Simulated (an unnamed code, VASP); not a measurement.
# Ta2NO2: VASP beside the unnamed code

Wanted: the spread between two codes on one cell, functional and k mesh. The cell is taken from a series of runs on this material, whose earlier steps may have relaxed, scaled, displaced or heated it; both programs get it as it stands.

Main program and level: unnamed code; plane waves, with VASP 6.6.1 beside it; PBEsol.

## (1) Starting point

The cell holds 5 atoms: 1 N, 2 Ta and 2 O. Its edges and angles: a = 3.102 Å, b = 3.102 Å, c = 32.600 Å, α = 90.0°, β = 90.0°, γ = 120.0°. Vacuum lies along c.

Coordinates:

```cif
data_structure
_symmetry_space_group_name_H-M 'P 1'
_symmetry_Int_Tables_number 1
_cell_length_a 3.1020
_cell_length_b 3.1020
_cell_length_c 32.6000
_cell_angle_alpha 90.000
_cell_angle_beta 90.000
_cell_angle_gamma 120.000
_cell_volume 271.66
loop_
_atom_site_label
_atom_site_type_symbol
_atom_site_fract_x
_atom_site_fract_y
_atom_site_fract_z
_atom_site_occupancy
N1 N 0.00000 0.00000 0.30675 1
Ta2 Ta 0.33333 0.66667 0.34305 1
Ta3 Ta 0.66667 0.33333 0.27045 1
O4 O 0.66667 0.33333 0.37615 1
O5 O 0.33333 0.66667 0.23735 1
```

## (2) the unnamed code: zone-centre phonons, PBEsol

The unnamed code runs on its default PAW (the set named soft_2) files.

Second derivatives magnify differences that forces hide, and they need a tight electronic threshold.

input.yaml

```yaml
crystal:
  lattice:
    - [3.1019748692, 0.0, 0.0]
    - [-1.5509874346, 2.6863890387, 0.0]
    - [0.0, 0.0, 32.6]
  atoms:
    - { symbol: "N", position: [0.0, 0.0, 0.3067484663] }
    - { symbol: Ta, position: [0.3333333333, 0.6666666667, 0.3430498251] }
    - { symbol: Ta, position: [0.6666666667, 0.3333333333, 0.2704471075] }
    - { symbol: O, position: [0.6666666667, 0.3333333333, 0.3761457021] }
    - { symbol: O, position: [0.3333333333, 0.6666666667, 0.2373512304] }
  periodic: [true, true, false]
kpoints:
  mp_grid: { grid: [18, 18, 1] }
hamiltonian:
  xc: pbesol
scf:
  occupations: { method: methfessel_paxton, width: 0.15 }
output:
  eigenvalues: true
phonons:
  method: dfpt
```

Run with:

```bash
$ dft run input.yaml --threads 8 --pin off --max-ram 14336MiB --backend cpu --events-out ev --progress --plain --runs-dir out
```

Numbers of over 12 decimals in the logs are rounded to 6 here.

The program printed:

```text
Warning: crystal.symmetry: narrowed to the stabiliser of the run's FFT grids — unitary ops 12 → 6. A phonons.method: dfpt run fills in the rows of the dynamical matrix that it does not solve by its symmetry operations, which is exact only for operations that map its FFT grids onto themselves: filled in by any other, the frequencies could depend on the order in which like atoms are typed, or, by more than the grids' own error, on where the crystal sits among the grids' points. Excluded: 6 operations. The run can therefore solve more perturbations, solve them on more k-points, or both, and cost more. [rest of the remark cut]
Engine: dft, aarch64-unknown-linux-gnu
Pseudopotentials: kind: paw
Pseudopotential: N, paw, valence charge 5, recommended cutoff 420 eV (normal), N.paw
Pseudopotential: Ta, paw, valence charge 13, recommended cutoff 420 eV (normal), Ta.paw
Pseudopotential: O, paw, valence charge 6, recommended cutoff 420 eV (normal), O.paw
Functional definition: PBEsol
  exchange = pbesol_x
  correlation = pbesol_c
Crystal: 5 atoms, lattice volume = 271.659 Å³
Basis set: ecut = 420 eV, 5305 PW (Γ), exchange–correlation on 48×48×450 points (8 copies of the dense FFT grid, shifted against one another)
Bands: 27, of which v1, the nominal top of the filled ones, is band 22 counted from 1 (21 counted from 0)
Symmetry: 12 space group operations
k-points: 91 of 324 (irreducible under 2 space group operations, time reversal used)
Non-local potential: N, projectors of the file, l = 0: 2, l = 1: 2, l = 2: 1
Non-local potential: Ta, projectors of the file, l = 0: 3, l = 1: 2, l = 2: 2, l = 3: 1
Non-local potential: O, projectors of the file, l = 0: 2, l = 1: 2, l = 2: 1
PAW form: soft (Blöchl's): semilocal exchange-correlation on the pseudo side does not see the compensation charge
PAW frozen core: N, regenerated for the run's functional, and the local potential with it (the file was generated under x = pbe(κ = 0.804, μ = 0.219515), c = pbe(β = 0.066725))
PAW frozen core: Ta, regenerated for the run's functional, and the local potential with it (the file was generated under x = pbe(κ = 0.804, μ = 0.219515), c = pbe(β = 0.066725))
PAW frozen core: O, regenerated for the run's functional, and the local potential with it (the file was generated under x = pbe(κ = 0.804, μ = 0.219515), c = pbe(β = 0.066725))
PAW one-centre angular grid: N, 110 points (default); XC on 64 Gauss nodes
PAW one-centre angular grid: Ta, 590 points (default); XC on 64 Gauss nodes
PAW one-centre angular grid: O, 110 points (default); XC on 64 Gauss nodes
Initial density: superposition of atomic densities (neutral atoms: chi_scale 0, normalization atom), corrected by the library's trained network
Initial wavefunctions: pseudopotential atomic-orbital guess
Functional: x = pbesol(κ = 0.804, μ = 0.123457), c = pbesol(β = 0.046)
SCF iter   1: F=—  HF=-21117.732111 eV  |F-HF|=—  |Δ(HF+E_count)|=         —  Δρ=7.68e-3  dr2=1.95e-1  ethr=1.77e-3  ⟨swp⟩=13.4  Hψ=20075  notcnv=0
preconditioner: auto → LDOS  [metal: Δε(μ)=0.052 eV  Ē_g=10.643 eV  σ=0.150 eV  W_gap=0.29  n_scr=20 (ndim 8)  ℏωp=11.7 eV  f_vac=0.774  D(μ)=1.62/eV (n_scr^D=10)  β→1.0]
SCF iter   2: F=—  HF=-21117.709147 eV  |F-HF|=—  |Δ(HF+E_count)|=   2.30e-2  S|Δr|=    0.00e0  Δρ=5.12e-3  dr2=5.35e-2  ethr=4.54e-4  ⟨swp⟩=3.1  Hψ=5806  notcnv=0  defer=64
SCF iter   3: F=—  HF=-21117.698903 eV  |F-HF|=—  |Δ(HF+E_count)|=   1.02e-2  S|Δr|=    0.00e0  Δρ=6.81e-4  dr2=8.96e-4  ethr=1.24e-4  ⟨swp⟩=2.9  Hψ=4358  notcnv=0  defer=64
SCF iter   4: F=—  HF=-21117.698804 eV  |F-HF|=—  |Δ(HF+E_count)|=   9.88e-5  S|Δr|=    0.00e0  Δρ=1.77e-4  dr2=7.91e-5  ethr=2.08e-6  ⟨swp⟩=3.9  Hψ=6391  notcnv=0  defer=64
SCF iter   5: F=—  HF=-21117.698796 eV  |F-HF|=—  |Δ(HF+E_count)|=   7.79e-6  S|Δr|=    0.00e0  Δρ=3.71e-5  dr2=1.82e-6  ethr=1.84e-7  ⟨swp⟩=3.4  Hψ=5553  notcnv=0  defer=64
SCF iter   6: F=—  HF=-21117.698796 eV  |F-HF|=—  |Δ(HF+E_count)|=   4.03e-8  S|Δr|=    0.00e0  Δρ=5.28e-6  dr2=5.62e-8  ethr=4.23e-9  ⟨swp⟩=4.2  Hψ=6337  notcnv=0  defer=64
SCF iter   7: F=—  HF=-21117.698796 eV  |F-HF|=—  |Δ(HF+E_count)|=   3.06e-7  S|Δr|=    0.00e0  Δρ=1.12e-6  dr2=2.64e-9  ethr=1.31e-10  ⟨swp⟩=3.9  Hψ=6291  notcnv=0  defer=64
SCF iter   8: F=—  HF=-21117.698796 eV  |F-HF|=—  |Δ(HF+E_count)|=   3.03e-8  S|Δr|=    0.00e0  Δρ=2.56e-7  dr2=1.10e-10  ethr=6.14e-12  ⟨swp⟩=3.5  Hψ=5721  notcnv=0  defer=64
SCF iter   9: F=-21117.698796 eV  HF=-21117.698796 eV  |F-HF|=9.09e-11  |Δ(HF+E_count)|=   1.23e-9  S|Δr|=    0.00e0  Δρ=4.06e-8  dr2=2.39e-12  ethr=1.00e-12  ⟨swp⟩=22.9  Hψ=24702  notcnv=0
SCF 1 converged in 9 iterations: F = -21117.698796 eV  dr2 = 2.39e-12
  greatest PAW one-centre occupation: 1.000 electrons in one spin orbital (limit 2), on the Ta atom at site 2 (counted from 0), in its partial waves of l = 0
DFPT response loops at Γ: preconditioner auto → none (partly filled bands, converged f_vac=0.775); β = 0.50; Broyden in place of MSR1
SCF converged after 9 iterations
Stability not checked: this state was not tested for a lower state beside it, because cold or Methfessel-Paxton smearing, or corrected tetrahedra, fill the levels in a way that the test cannot read (fill_not_monotonic; see scf.lower_state_search)
Free energy (F): -21117.698796 eV
Harris-Foulkes:  -21117.698796 eV  (|F-HF|=9.09e-11)
Internal energy: -21117.697585 eV  (E = F + TS)
E sigma→0 (E₀):  -21117.698493 eV
Entropy (-TS):   -0.001211 eV (-0.242 meV/atom)
Fermi energy:    -5.300249 eV
Step filling:    the computed levels leave a gap of 0.0643 eV = 0.4 smearing widths at the electron count; against every level under it full and every level over it empty, smearing changes F+E_penalty+E_count by +0.057 meV and its σ→0 estimate by +0.360 meV
--- Per-component energies (eV) ---
  E_band       = -1167.129729
  E_kinetic    = 1217.396366
  E_local      = -128970.732410  (includes V_loc(G=0)·N_el)
  E_nonlocal   = 176.660796
  E_hartree    = 63702.072829
  E_xc         = -640.936848
  E_vxc        = -672.835686  (∫ρ·V_xc dr)
  E_paw        = -16972.859107  (= ΣΔE_a)
  E_vpaw       = -321.769844  (= ΣTr[D̂ρ^β])
  E_aug_tail   = 0.005354  (compensation charges beyond the density's cutoff)
  E_ewald      = 60370.169467
  E_core_change = 0.525968  (= ΣΔE_core)
  E_smearing   = -0.001211  (= −TS)
  E_closure    = -0.000000  (closes the sum)
  Σ components = -21117.698796   (vs F -21117.698796, Δ=0.00e0)
--- Band table (eV; the first three rows and the last of 91) ---
  k-point 0: bands = [... 18 lower, -9.1572, -9.1572, -6.5913, -6.5913, -5.6744, -3.8682, -3.8682, -3.2972, ... 1 higher]
  k-point 1: bands = [... 18 lower, -9.2749, -9.2474, -6.5560, -6.4440, -5.6803, -3.8295, -3.8131, -3.2711, ... 1 higher]
  k-point 2: bands = [... 18 lower, -9.5404, -9.0769, -6.6431, -6.0896, -5.5596, -3.6961, -3.6870, -3.1998, ... 1 higher]
  k-point 90: bands = [... 18 lower, -10.3398, -9.7927, -6.2425, -5.5182, -3.5297, -3.2491, -2.7652, -2.1808, ... 1 higher]
--- Phonons (Γ-DFPT): 10 representative perturbations + reference, on 91 of 324 k-points (Σ response iterations 50) ---
  ASR residual: 5.649e-5 → 0.000e0 eV/Å²; symmetrization residual: 5.850e-6 eV/Å²
  The last average, over the group as it would stand without the narrowing to the FFT grids, took up to 5.989e-6 eV/Å² of the zone centre's force constants
  ASR residual per site (eV/Å²): 5.65e-5 2.58e-5 3.69e-5 4.24e-5 4.37e-5
  Γ frequencies (cm⁻¹): 0.00 0.00 0.00 112.42 112.42 199.69 382.84 382.84 392.02 392.02 554.81 564.10 598.93 639.32 639.32
  non-analytic LO–TO correction: not included (Born effective charges unavailable; polar crystals: no LO–TO splitting at Γ)
```

The job ended after 2.4 min (8 threads of Arm Neoverse V1, shared host; peak memory 2.4 GiB).

[end of part 1 of 3]

[Lines on the potential files, build, host, timing and source positions are cut from VASP's logs without a mark.]

[Logs are printed without paths, hosts, clocks, repeated set-up lines and the standing remarks that a program may print on its own settings, such as how far it seeks lower states.]

[Hosts, paths, dates, database ids (printed as entryN), source tags and the programs' standing remarks are cut or masked in the printed files.]

[VASP runs that did not converge can be left out without a line of their own.]
